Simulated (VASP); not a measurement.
# KF, relaxation of the cell: which settings are enough?

KF, Fm-3m (no. 225), 2 atoms in the cell. PBEsol; PAW potentials K_sv, F (PBE set). VASP 6.6.1. The cell is changed on purpose: volume scaled by 1.06.

Wanted: cell volume within 0.2 %; lattice lengths within 0.1 %; shortest distances from each atom, periodic images included within 0.005 Å.

What the run is for: cell; Accuracy asked: standard.

The series start from Plane-wave cutoff (eV): 600; k-point mesh: 6 × 6 × 6; Relaxation passes: 2; Ionic threshold (EDIFFG): -0.005; Precision mode (PREC): Accurate; Relaxation algorithm: IBRION=2 POTIM=0.5; Electronic threshold (eV): 1e-6. Each series keeps the choices made before it, and each single choice may use up half of a tolerance. Times cover all steps of a run.

## Plane-wave cutoff (eV)

| Plane-wave cutoff (eV) | Cell volume (Å³) | Lattice lengths, largest deviation against the largest value | Shortest distances from each atom, periodic images included, largest deviation (Å) | Time (s) |
|---|---|---|---|---|
| 400 | 34.08 | 3.2 % | 0.0857 | 24 |
| 460 | 36.64 | 0.86 % | 0.0227 | 30 |
| 520 | 37.44 | 0.14 % | 0.0038 | 27 |
| 600 | 37.4 | 0.18 % | 0.0047 | 30 |
| 700 | 37.43 | 0.15 % | 0.0040 | 36 |
| 840 (reference) | 37.6 | 0 % | 0.0000 | 38 |

## k-point mesh

| k-point mesh | Cell volume (Å³) | Lattice lengths, largest deviation against the largest value | Shortest distances from each atom, periodic images included, largest deviation (Å) | Time (s) |
|---|---|---|---|---|
| 3 × 3 × 3 | 37.61 | 0.011 % | 0.0003 | 23 |
| 4 × 4 × 4 | 37.6 | 0.0024 % | 0.0001 | 30 |
| 5 × 5 × 5 | 37.6 | 0.004 % | 0.0001 | 33 |
| 6 × 6 × 6 | 37.6 | 0.0021 % | 0.0001 | 38 |
| 7 × 7 × 7 | 37.6 | 0.0037 % | 0.0001 | 49 |
| 9 × 9 × 9 (reference) | 37.6 | 0 % | 0.0000 | 74 |

## Relaxation passes

| Relaxation passes | Cell volume (Å³) | Lattice lengths, largest deviation against the largest value | Shortest distances from each atom, periodic images included, largest deviation (Å) | Time (s) |
|---|---|---|---|---|
| 1 | 37.61 | 0 % | 0.0000 | 18 |
| 2 | 37.61 | 0 % | 0.0000 | 23 |
| 3 (reference) | 37.61 | 0 % | 0.0000 | 29 |

## Ionic threshold (EDIFFG)

| Ionic threshold (EDIFFG) | Cell volume (Å³) | Lattice lengths, largest deviation against the largest value | Shortest distances from each atom, periodic images included, largest deviation (Å) |
|---|---|---|---|
| -0.05 | 37.68 | 0.056 % | 0.0015 |
| -0.02 | 37.68 | 0.056 % | 0.0015 |
| -0.01 | 37.68 | 0.056 % | 0.0015 |
| -0.005 | 37.61 | 0 % | 0.0000 |
| -0.002 (reference) | 37.61 | 0 % | 0.0000 |

## Precision mode (PREC)

| Precision mode (PREC) | Cell volume (Å³) | Lattice lengths, largest deviation against the largest value | Shortest distances from each atom, periodic images included, largest deviation (Å) |
|---|---|---|---|
| Normal | 37.61 | 0.0032 % | 0.0001 |
| Accurate (reference) | 37.61 | 0 % | 0.0000 |

## Relaxation algorithm

| Relaxation algorithm | Cell volume (Å³) | Lattice lengths, largest deviation against the largest value | Shortest distances from each atom, periodic images included, largest deviation (Å) | Time (s) |
|---|---|---|---|---|
| IBRION=2 POTIM=0.5 | 37.61 | 0 % | 0.0000 | 12 |
| IBRION=2 POTIM=0.2 | 37.62 | 0.01 % | 0.0003 | 14 |
| IBRION=1 POTIM=0.5 | 37.62 | 0.0082 % | 0.0002 | 12 |
| IBRION=1 POTIM=0.2 | 37.63 | 0.013 % | 0.0003 | 12 |

## Electronic threshold (eV)

| Electronic threshold (eV) | Cell volume (Å³) | Lattice lengths, largest deviation against the largest value | Shortest distances from each atom, periodic images included, largest deviation (Å) | Time (s) |
|---|---|---|---|---|
| 0.0001 | 37.49 | 0.11 % | 0.0028 | 16 |
| 1e-5 | 37.59 | 0.014 % | 0.0004 | 11 |
| 1e-6 | 37.61 | 0.0027 % | 0.0001 | 12 |
| 1e-7 (reference) | 37.61 | 0 % | 0.0000 | 13 |

## Question

The rows run from the loosest to the tightest (no order: relaxation algorithm). For each series: choose the loosest value from which every tighter one stays within half of the tolerance; where there is no order, keep the first row unless others stay within half of the tolerance and take at least 30 % less time, and then take the fastest.

## Answer

- Plane-wave cutoff (eV): 840, the tightest run, since the next looser one is off by more than half of the tolerance (convergence isn't shown beyond it)
- k-point mesh: 3 × 3 × 3
- Relaxation passes: 1
- Ionic threshold (EDIFFG): -0.005
- Precision mode (PREC): Normal
- Relaxation algorithm: IBRION=2 POTIM=0.5
- Electronic threshold (eV): 1e-5

## All choices together

| Input | Cell volume (Å³) | Lattice lengths, largest deviation against the largest value | Shortest distances from each atom, periodic images included, largest deviation (Å) |
|---|---|---|---|
| the program's defaults (naive) | 33.98 | 3.3 % | 0.0878 |
| chosen settings | 37.59 | 0.008 % | 0.0002 |
| reference settings throughout | 37.58 | 0 % | 0.0000 |

The chosen settings stay within the tolerance of the reference run, but the reference itself isn't shown to be converged in: Plane-wave cutoff (eV).

Values of the reference run: Lattice lengths: 3.76, 3.76, 3.76 Å; Shortest distances from each atom, periodic images included: 2.659, 2.659, 2.659, 2.659, 2.659, 2.659, 2.659, 2.659 Å.

## The input

INCAR.step1:
```
SYSTEM = KF
GGA = PS
ISMEAR = 0
SIGMA = 0.03
LWAVE = .False.
LCHARG = .False.
NSW = 80
PREC = Normal
LASPH = .True.
LREAL = .False.
ALGO = Normal
EDIFF = 1E-5
NELM = 120
GGA_COMPAT = .False.
IBRION = 2
ISIF = 3
EDIFFG = -0.005
NELMIN = 4
ENCUT = 840
EFERMI = MIDGAP
POTIM = 0.5
```

INCAR.step2, as INCAR.step1 but for:
```
- NSW = 80
- IBRION = 2
- ISIF = 3
- EDIFFG = -0.005
- NELMIN = 4
- POTIM = 0.5
+ ISIF = 2
```

KPOINTS:
```
Automatic mesh
0
Gamma
  3 3 3
  0 0 0
```

POSCAR.step1:
```
KF
1.0
    0.0000000000      2.7242525196      2.7242525196
    2.7242525196      0.0000000000      2.7242525196
    2.7242525196      2.7242525196      0.0000000000
K F
1 1
Direct
    0.0000000000      0.0000000000      0.0000000000
    0.5000000000      0.5000000000      0.5000000000
```

Commands (each step's output is kept before the next begins):
```
cat potpaw_PBE.64/K_sv/POTCAR potpaw_PBE.64/F/POTCAR > POTCAR
cp INCAR.step1 INCAR
cp POSCAR.step1 POSCAR
mpirun -np 1 vasp_std > vasp.out
cp CONTCAR POSCAR
cp INCAR.step2 INCAR
mpirun -np 1 vasp_std > vasp.out
```

The chosen input took VASP 6.6.1 11 s on 1 core (Intel Xeon Platinum 8488C (Sapphire Rapids)), a shared host.

## An input that fails: cutoff far too low, on coarse grids (PREC = Low)

It runs to its end, but against the unchanged starting input it is off by 35 % in the cell volume, 13 % in the lattice lengths, 0.3518 Å in the shortest distances from each atom, periodic images included.

Changes against the starting input:
```
(all steps)
- PREC = Accurate
- NELM = 120
- ENCUT = 600
+ PREC = Low
+ NELM = 57
+ ENCUT = 280
```
